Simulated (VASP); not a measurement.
# 1 units of BaTiO3 (001), BaO faces on SrMoO3(001): relaxation and electronic structure, part 4 of 5

Aim: model 1 units of BaTiO3 (001), BaO faces on SrMoO3(001) by a slab and find how far its highest filled level lies below the vacuum.

VASP 6.6.1; PBE, no spin polarisation; plane waves and PAW (Sr_sv, O, Mo, Ba_sv, Ti).

So far. Step 2 (Relaxing the slab): The run ended after 36 ionic steps, 0.357 eV below its first step, once the forces on the free atoms met EDIFFG = -0.03.

## (3) Vacuum level and density of states (continued)

Electrostatic potential energy in the ca plane at fractional y = 0.500, with atoms of O and Mo and Ti within 0.2 Å of it. With pseudopotentials it is smooth inside the atoms' cores, unlike the true potential.

Ten even steps from '0' (-49 eV) to '9' (5 eV), each cell a mean:
```
06999999960059999999930289999999999999999999
68999999986689999999986799999999999999999999
77899999987778999999988889999999999999999999
56788679865567986799877788977999999999999999
34672027753346840178766678600699999999999999
34671006753346730058766678400499999999999999
45786258764457873488876778833899999999999999
67899999876678999999887789999999999999999999
78999999987789999999987899999999999999999999
27999999973279999999952599999999999999999999
04999999950049999999810179999999999999999999
```
Columns run along c (16.0 Å, from fractional 0.44 to 0.92 of the cell; values clipped at the 3rd and 97th percentile), rows up along a (4.0 Å). Atoms in or near the plane, at fractional coordinates: O at (0.50, 0.50), O at (0.56, 0.00), O at (0.62, 0.50), O at (0.68, 0.00), O at (0.74, 0.50), Mo at (0.56, 0.50), Ti at (0.68, 0.50).

The density of states holds every band computed, so its fall toward the upper end of the range is no gap.

The map of layer states is cut here 0.5 eV above the Fermi level, so it leaves out the states above that.

The vacuum level lies 1.22 eV above the Fermi level at the upper face; the two faces differ by 0.42 eV, the step that the slab's dipole of -0.033 e·Å makes.

VASP counts the dipole in electrons times Å, so a positive number points the physical dipole along −c.

The program found no field-free point at its default tolerance, and its printed vacuum level lies off the flat part of the planar average, by 0.00 eV at the upper face; the levels here are read from the flat part.

On this mesh the fine structure of the density of states is sampling noise, and high empty states may be cut by the number of bands.

## (4) The slab in a field, field -0.1

A field across the slab, with the atoms held, gives the electronic response: the dipole changes linearly with the field, and the energy has a linear term from the slab's own dipole and a quadratic one from its polarisability.

INCAR

```
SYSTEM = Ba2Sr3TiMo3O13
PREC = Normal
ENCUT = 400
EDIFF = 1E-06
NELM = 120
ISMEAR = -1
SIGMA = 0.1
LREAL = Auto
ALGO = Fast
GGA = PE
NBANDS = 97
LORBIT = 11
LWAVE = .FALSE.
LCHARG = .FALSE.
KPAR = 4
IDIPOL = 3
LDIPOL = .TRUE.
DIPOL = 0.5 0.5 0.499
EFIELD = -0.1
LVHAR = .TRUE.
```

POSCAR

```
Ba2Sr3TiMo3O13
1.0
    4.0000000000      0.0000000000      0.0000000000
    0.0000000000      4.0000000000      0.0000000000
    0.0000000000      0.0000000000     33.8654052030
Sr O Mo Ba Ti
3 13 3 2 1
Direct
    0.0000000000      0.0000000000      0.2672038587
    0.0000000000      0.0000000000      0.3814897467
    0.0000000000      0.0000000000      0.4996029191
    0.5000000000      0.5000000000      0.2596895512
    0.0000000000      0.5000000000      0.3200501991
    0.5000000000      0.0000000000      0.3200501991
    0.5000000000      0.5000000000      0.3797595424
    0.0000000000      0.5000000000      0.4385180819
    0.5000000000      0.0000000000      0.4385180819
    0.5000000000      0.5000000000      0.4976895688
    0.0000000000      0.5000000000      0.5564128711
    0.5000000000      0.0000000000      0.5564128711
    0.5000000000      0.5000000000      0.6181930711
    0.0000000000      0.5000000000      0.6795513539
    0.5000000000      0.0000000000      0.6795513539
    0.5000000000      0.5000000000      0.7381479986
    0.5000000000      0.5000000000      0.3197526540
    0.5000000000      0.5000000000      0.4387720179
    0.5000000000      0.5000000000      0.5577622084
    0.0000000000      0.0000000000      0.6201061825
    0.0000000000      0.0000000000      0.7367455247
    0.5000000000      0.5000000000      0.6809174088
```

KPOINTS

```
Automatic mesh
0
Gamma
8 8 1
0 0 0
```

Potentials, in the order of the species: Sr_sv, O, Mo, Ba_sv and Ti (PBE family, release 64).

Started as:

```sh
$ mpirun -np 4 vasp_std
```

What it wrote:

```text
[... set-up lines as in an earlier step ...]
 entering main loop
       N       E                     dE             d eps       ncg     rms          rms(c)
DAV:   1     0.123333023998E+04    0.12333E+04   -0.62892E+04  3022   0.113E+03
DAV:   2    -0.412487353425E+02   -0.12746E+04   -0.12331E+04  3729   0.323E+02
DAV:   3    -0.197516155077E+03   -0.15627E+03   -0.15418E+03  3721   0.115E+02
DAV:   4    -0.204615476056E+03   -0.70993E+01   -0.70528E+01  4236   0.247E+01
DAV:   5    -0.205118480594E+03   -0.50300E+00   -0.50224E+00  5052   0.490E+00    0.837E+01
RMM:   6    -0.211363611426E+03   -0.62451E+01   -0.21711E+02  3457   0.366E+01    0.562E+01
RMM:   7    -0.128180821644E+04   -0.10704E+04   -0.60587E+02  5475   0.732E+01    0.105E+02
RMM:   8    -0.535063443079E+03    0.74674E+03   -0.14708E+02  4530   0.260E+01    0.811E+01
RMM:   9    -0.355972723752E+03    0.17909E+03   -0.69878E+01  4194   0.189E+01    0.747E+01
RMM:  10    -0.259136338424E+03    0.96836E+02   -0.11721E+02  4218   0.214E+01    0.521E+01
RMM:  11    -0.205278581973E+03    0.53858E+02   -0.26219E+01  3787   0.132E+01    0.330E+01
RMM:  12    -0.186282789361E+03    0.18996E+02   -0.29099E+01  3823   0.123E+01    0.229E+01
RMM:  13    -0.180862865766E+03    0.54199E+01   -0.10109E+01  3962   0.781E+00    0.176E+01
RMM:  14    -0.176643459465E+03    0.42194E+01   -0.58702E+00  4049   0.556E+00    0.153E+01
RMM:  15    -0.174586074224E+03    0.20574E+01   -0.34446E+00  4102   0.432E+00    0.132E+01
RMM:  16    -0.173426296245E+03    0.11598E+01   -0.26288E+00  4001   0.344E+00    0.112E+01
RMM:  17    -0.172880001236E+03    0.54630E+00   -0.13760E+00  4243   0.232E+00    0.968E+00
RMM:  18    -0.176769957973E+03   -0.38900E+01   -0.57567E+00  4683   0.509E+00    0.216E+01
RMM:  19    -0.174997851624E+03    0.17721E+01   -0.26421E+00  4382   0.360E+00    0.196E+01
RMM:  20    -0.174775730631E+03    0.22212E+00   -0.29963E-01  4577   0.129E+00    0.165E+01
RMM:  21    -0.174209822455E+03    0.56591E+00   -0.12623E+00  4439   0.208E+00    0.156E+01
RMM:  22    -0.172317565713E+03    0.18923E+01   -0.92608E-01  4367   0.175E+00    0.115E+01
RMM:  23    -0.172629052612E+03   -0.31149E+00   -0.12283E+00  4520   0.258E+00    0.145E+01
RMM:  24    -0.171623982567E+03    0.10051E+01   -0.26286E-01  4141   0.107E+00    0.117E+01
RMM:  25    -0.170621748164E+03    0.10022E+01   -0.59744E-01  4602   0.141E+00    0.840E+00
RMM:  26    -0.170007790886E+03    0.61396E+00   -0.27986E-01  4289   0.107E+00    0.805E+00
RMM:  27    -0.169556504708E+03    0.45129E+00   -0.61221E-01  4701   0.151E+00    0.499E+00
RMM:  28    -0.169128872806E+03    0.42763E+00   -0.12127E-01  4161   0.797E-01    0.336E+00
RMM:  29    -0.168976111767E+03    0.15276E+00   -0.11034E-01  4359   0.700E-01    0.199E+00
RMM:  30    -0.168944200968E+03    0.31911E-01   -0.47384E-02  4243   0.477E-01    0.207E+00
RMM:  31    -0.168908859726E+03    0.35341E-01   -0.25754E-02  4377   0.388E-01    0.142E+00
RMM:  32    -0.168896661383E+03    0.12198E-01   -0.32218E-02  4252   0.376E-01    0.136E+00
RMM:  33    -0.168884548267E+03    0.12113E-01   -0.88626E-03  4327   0.215E-01    0.122E+00
RMM:  34    -0.168876781724E+03    0.77665E-02   -0.21730E-02  4476   0.316E-01    0.104E+00
RMM:  35    -0.168869048405E+03    0.77333E-02   -0.96055E-03  4455   0.215E-01    0.756E-01
RMM:  36    -0.168866823425E+03    0.22250E-02   -0.75843E-03  4330   0.201E-01    0.510E-01
RMM:  37    -0.168864473511E+03    0.23499E-02   -0.31811E-03  4248   0.119E-01    0.476E-01
RMM:  38    -0.168863740772E+03    0.73274E-03   -0.17209E-03  4262   0.827E-02    0.412E-01
WARNING in EDDRMM: call to ZHEGV failed, returncode =   6  3     50
RMM:  39    -0.168862233643E+03    0.15071E-02   -0.13449E-03  4475   0.709E-02    0.372E-01
RMM:  40    -0.168861834330E+03    0.39931E-03   -0.14597E-03  4417   0.718E-02    0.302E-01
RMM:  41    -0.168861678513E+03    0.15582E-03   -0.10694E-03  4480   0.593E-02    0.290E-01
RMM:  42    -0.168861353386E+03    0.32513E-03   -0.72079E-04  4443   0.430E-02    0.266E-01
RMM:  43    -0.168860009677E+03    0.13437E-02   -0.81308E-04  4460   0.437E-02    0.228E-01
RMM:  44    -0.168859319739E+03    0.68994E-03   -0.71137E-04  4509   0.444E-02    0.175E-01
RMM:  45    -0.168858299096E+03    0.10206E-02   -0.11609E-03  4699   0.576E-02    0.108E-01
RMM:  46    -0.168857777220E+03    0.52188E-03   -0.93354E-04  4758   0.505E-02    0.454E-02
RMM:  47    -0.168857727584E+03    0.49636E-04   -0.50773E-04  4579   0.405E-02    0.579E-02
RMM:  48    -0.168857747638E+03   -0.20054E-04   -0.14239E-04  4183   0.202E-02    0.343E-02
RMM:  49    -0.168857786939E+03   -0.39301E-04   -0.12346E-04  3920   0.136E-02    0.291E-02
RMM:  50    -0.168857812681E+03   -0.25743E-04   -0.68092E-05  3634   0.108E-02    0.188E-02
RMM:  51    -0.168857835690E+03   -0.23009E-04   -0.88079E-05  3876   0.113E-02    0.144E-02
RMM:  52    -0.168857847842E+03   -0.12152E-04   -0.49575E-05  3150   0.624E-03    0.979E-03
RMM:  53    -0.168857857386E+03   -0.95433E-05   -0.53201E-05  2681   0.448E-03    0.103E-02
WARNING in EDDRMM: call to ZHEGV failed, returncode =   6  3     73
WARNING in EDDRMM: call to ZHEGV failed, returncode =   8  4     82
RMM:  54    -0.168857865284E+03   -0.78981E-05   -0.39350E-05  2744   0.440E-03    0.942E-03
RMM:  55    -0.168857867903E+03   -0.26189E-05   -0.45578E-05  2589   0.392E-03    0.706E-03
RMM:  56    -0.168857869438E+03   -0.15349E-05   -0.30966E-05  2325   0.340E-03    0.604E-03
RMM:  57    -0.168857872235E+03   -0.27976E-05   -0.37103E-05  2155   0.285E-03    0.480E-03
WARNING in EDDRMM: call to ZHEGV failed, returncode =   8  4     86
RMM:  58    -0.168857874303E+03   -0.20676E-05   -0.26210E-05  1914   0.248E-03    0.426E-03
RMM:  59    -0.168857877259E+03   -0.29565E-05   -0.30689E-05  1721   0.208E-03    0.474E-03
RMM:  60    -0.168857878501E+03   -0.12420E-05   -0.23377E-05  1880   0.218E-03    0.358E-03
RMM:  61    -0.168857879847E+03   -0.13458E-05   -0.29223E-05  2350   0.299E-03    0.219E-03
RMM:  62    -0.168857881506E+03   -0.16590E-05   -0.19818E-05  1852   0.209E-03    0.195E-03
RMM:  63    -0.168857883495E+03   -0.19887E-05   -0.23035E-05  1669   0.169E-03    0.156E-03
RMM:  64    -0.168857884940E+03   -0.14450E-05   -0.18014E-05  1713   0.163E-03    0.961E-04
RMM:  65    -0.168857886596E+03   -0.16560E-05   -0.19888E-05  1622   0.152E-03    0.788E-04
RMM:  66    -0.168857887921E+03   -0.13257E-05   -0.16230E-05  1507   0.139E-03    0.617E-04
RMM:  67    -0.168857889368E+03   -0.14464E-05   -0.17227E-05  1392   0.126E-03    0.504E-04
RMM:  68    -0.168857890566E+03   -0.11977E-05   -0.14613E-05  1369   0.121E-03    0.415E-04
RMM:  69    -0.168857891834E+03   -0.12687E-05   -0.15069E-05  1344   0.114E-03    0.343E-04
RMM:  70    -0.168857892930E+03   -0.10962E-05   -0.13209E-05  1249   0.108E-03    0.264E-04
RMM:  71    -0.168857894048E+03   -0.11177E-05   -0.13329E-05  1301   0.104E-03    0.155E-04
RMM:  72    -0.168857895038E+03   -0.99042E-06   -0.11832E-05  1077   0.948E-04    0.129E-04
RMM:  73    -0.168857896024E+03   -0.98587E-06   -0.11715E-05  1040   0.896E-04    0.136E-04
RMM:  74    -0.168857896912E+03   -0.88740E-06   -0.10626E-05   976   0.865E-04    0.165E-04
RMM:  75    -0.168857897787E+03   -0.87551E-06   -0.10413E-05   974   0.838E-04    0.201E-04
RMM:  76    -0.168857898587E+03   -0.79950E-06   -0.95326E-06   915   0.796E-04
   1 F= -.16885790E+03 E0= -.16876005E+03  d E =-.195697E+00
```

Run time: 5.4 min. Hardware: 4 MPI ranks of AMD EPYC 7R43, shared host; peak memory 1.9 GiB; 22 min of CPU time.

From OUTCAR (step 4):

```text
The static configuration has the point symmetry C_4v.

 Found     15 irreducible k-points:

   NELECT =     150.0000    total number of electrons

 dipolmoment           0.000000      0.000000     -0.223016 electrons x Angstroem

 E-fermi :   2.3047

 k-point     1 :       0.0000    0.0000    0.0000
  band No.  band energies     occupation
    ...
     76       1.0550      1.99999
     77       1.0550      1.99999
     78       1.8783      1.97226
     79       1.8783      1.97226
     80       2.0676      1.82918
     81       2.5870      0.11219
     82       2.5870      0.11218
     83       2.5884      0.11072
     84       2.6204      0.08161
     85       3.1282      0.00053
    ...

 k-point     2 :       0.1250    0.0000    0.0000
  band No.  band energies     occupation
    ...
     76       1.1132      1.99999
     77       1.3059      1.99991
     78       1.8915      1.96840
     79       1.9841      1.92211
     80       2.3604      0.72839
     81       2.5969      0.10211
     82       2.6249      0.07819
     83       2.7217      0.03042
     84       2.7785      0.01735
     85       3.1373      0.00048
    ...

  Total       -5.9053417     -5.9053417     -7.2355956      0.0000000      0.0000000     -0.0000000
  in kB      -17.4614118    -17.4614118    -21.3948185      0.0000000      0.0000000     -0.0000000
  external PRESSURE =     -18.7725474 kB  Pullay stress =       0.0000000 kB

 POSITION                                       TOTAL-FORCE (eV/Angst)
 -----------------------------------------------------------------------------------
      0.00000      0.00000      9.04897         0.000000      0.000000      0.028557
      0.00000      0.00000     12.91930         0.000000      0.000000     -0.001711
      0.00000      0.00000     16.91926        -0.000000      0.000000      0.008195
      2.00000      2.00000      8.79449        -0.000000     -0.000000     -0.053000
      0.00000      2.00000     10.83863         0.000000      0.000000     -0.019225
      2.00000      0.00000     10.83863         0.000000      0.000000     -0.019225
      2.00000      2.00000     12.86071         0.000000     -0.000000     -0.017855
      0.00000      2.00000     14.85059         0.000000     -0.000000      0.000808
      2.00000      0.00000     14.85059         0.000000      0.000000      0.000808
      2.00000      2.00000     16.85446         0.000000     -0.000000      0.006882
      0.00000      2.00000     18.84315         0.000000      0.000000      0.000509
      2.00000      0.00000     18.84315         0.000000      0.000000      0.000509
      2.00000      2.00000     20.93536         0.000000      0.000000      0.001116
      0.00000      2.00000     23.01328         0.000000      0.000000      0.015036
      2.00000      0.00000     23.01328         0.000000      0.000000      0.015036
      2.00000      2.00000     24.99768         0.000000      0.000000      0.005133
      2.00000      2.00000     10.82855         0.000000      0.000000      0.051255
      2.00000      2.00000     14.85919         0.000000      0.000000     -0.008669
      2.00000      2.00000     18.88884         0.000000      0.000000     -0.024357
      0.00000      0.00000     21.00015         0.000000      0.000000      0.007500
      0.00000      0.00000     24.95019         0.000000      0.000000     -0.000919
      2.00000      2.00000     23.05954         0.000000      0.000000      0.003617
 -----------------------------------------------------------------------------------
    total drift:                                0.000000      0.000000      0.035064

  FREE ENERGIE OF THE ION-ELECTRON SYSTEM (eV)
  ---------------------------------------------------
  free  energy   TOTEN  =      -168.8578985868 eV

  energy  without entropy=     -168.6622019758  energy(sigma->0) =     -168.76005028

 vacuum level on the upper side and lower side of the slab         4.042         3.258

 total charge
# of ion       s       p       d       tot
------------------------------------------
    1        1.997   5.766   0.191   7.954
    2        1.993   5.774   0.183   7.951
    3        1.994   5.775   0.182   7.950
    4        1.584   3.389   0.000   4.973
    5        1.585   3.489   0.000   5.075
    6        1.585   3.489   0.000   5.075
    7        1.587   3.471   0.000   5.058
    8        1.585   3.485   0.000   5.070
    9        1.585   3.485   0.000   5.070
   10        1.585   3.476   0.000   5.062
   11        1.587   3.480   0.000   5.067
   12        1.587   3.480   0.000   5.067
   13        1.586   3.456   0.000   5.042
   14        1.590   3.476   0.000   5.066
   15        1.590   3.476   0.000   5.066
   16        1.590   3.414   0.000   5.004
   17        0.459   0.737   4.292   5.488
   18        0.462   0.755   4.305   5.521
   19        0.451   0.727   4.261   5.439
   20        2.004   5.643   0.314   7.962
   21        2.006   5.615   0.321   7.942
   22        0.526   0.971   2.588   4.085
--------------------------------------------------
tot         32.520  76.829  16.637 125.986

[... 8 parts as in an earlier step ...]

[... 5 further parts left out ...]
```

This step gave:

```yaml
electronic_cycles: 76
free_energy_toten: -168.8579 eV
energy_at_zero_smearing: -168.7601 eV
fermi_energy: 2.305 eV
dipole_moment: 0, 0, -0.2230 e·Å
```

The planar average of the electrostatic potential oscillates, so the rows of the table below give means over windows of 2.12 Å about each position, cut where the curve ends. Its maxima inside the range that stand out by 2 % of the span (Å: eV): 6.5: 1.49, 9.8: -3.37, 11.9: -1.86, 13.8: -2.62, 15.9: -1.93, 17.8: -2.30, 20.0: -1.73, 22.1: -1.28, 23.9: -2.15, 33.4: 1.74. Its minima: 8.9: -7.80, 10.8: -12.3, 12.9: -8.49, 14.8: -12.1, 16.8: -8.30, 18.8: -12.0, 21.0: -8.30, 23.0: -9.09, 25.0: -8.54.

Zero at the Fermi level. The planar average of the electrostatic potential by height; means over each step:

```csv
height (Å),planar average of the electrostatic potential (eV)
1.06,1.04
3.18,1.24
5.30,1.43
7.42,0.342
9.54,-5.78
11.66,-6.15
13.78,-6.17
15.90,-5.77
18.02,-6.31
20.14,-5.02
22.26,-4.66
24.38,-5.09
26.50,-0.212
28.62,1.24
30.74,1.47
32.86,1.65
```

Force by atom:

| atom | x (eV/Å) | y (eV/Å) | z (eV/Å) | size |
| --- | --- | --- | --- | --- |
| Sr1 | 0.0000 | 0.0000 | 0.0286 | 0.0286 |
| Sr2 | 0.0000 | 0.0000 | -0.0017 | 0.0017 |
| Sr3 | 0.0000 | 0.0000 | 0.0082 | 0.0082 |
| O4 | 0.0000 | 0.0000 | -0.0530 | 0.0530 |
| O5 | 0.0000 | 0.0000 | -0.0192 | 0.0192 |
| O6 | 0.0000 | 0.0000 | -0.0192 | 0.0192 |
| O7 | 0.0000 | 0.0000 | -0.0179 | 0.0179 |
| O8 | 0.0000 | 0.0000 | 0.0008 | 0.0008 |
| O9 | 0.0000 | 0.0000 | 0.0008 | 0.0008 |
| O10 | 0.0000 | 0.0000 | 0.0069 | 0.0069 |
| O11 | 0.0000 | 0.0000 | 0.0005 | 0.0005 |
| O12 | 0.0000 | 0.0000 | 0.0005 | 0.0005 |
| O13 | 0.0000 | 0.0000 | 0.0011 | 0.0011 |
| O14 | 0.0000 | 0.0000 | 0.0150 | 0.0150 |
| O15 | 0.0000 | 0.0000 | 0.0150 | 0.0150 |
| O16 | 0.0000 | 0.0000 | 0.0051 | 0.0051 |
| Mo17 | 0.0000 | 0.0000 | 0.0513 | 0.0513 |
| Mo18 | 0.0000 | 0.0000 | -0.0087 | 0.0087 |
| Mo19 | 0.0000 | 0.0000 | -0.0244 | 0.0244 |
| Ba20 | 0.0000 | 0.0000 | 0.0075 | 0.0075 |
| Ba21 | 0.0000 | 0.0000 | -0.0009 | 0.0009 |
| Ti22 | 0.0000 | 0.0000 | 0.0036 | 0.0036 |

Energy at zero smearing: -168.76005 eV.

[end of part 4 of 5]

[Lines on the potential files, build, host, timing and source positions are cut from VASP's logs without a mark.]

[Logs are printed without paths, hosts, clocks, repeated set-up lines and the standing remarks that a program may print on its own settings, such as how far it seeks lower states.]

[Hosts, paths, dates, database ids (printed as entryN), source tags and the programs' standing remarks are cut or masked in the printed files.]

[In band tables of VASP the shares of atoms and orbitals are scaled to a sum of 1 inside the atoms' spheres.]

[Runs that stopped without an error message from VASP are left out.]
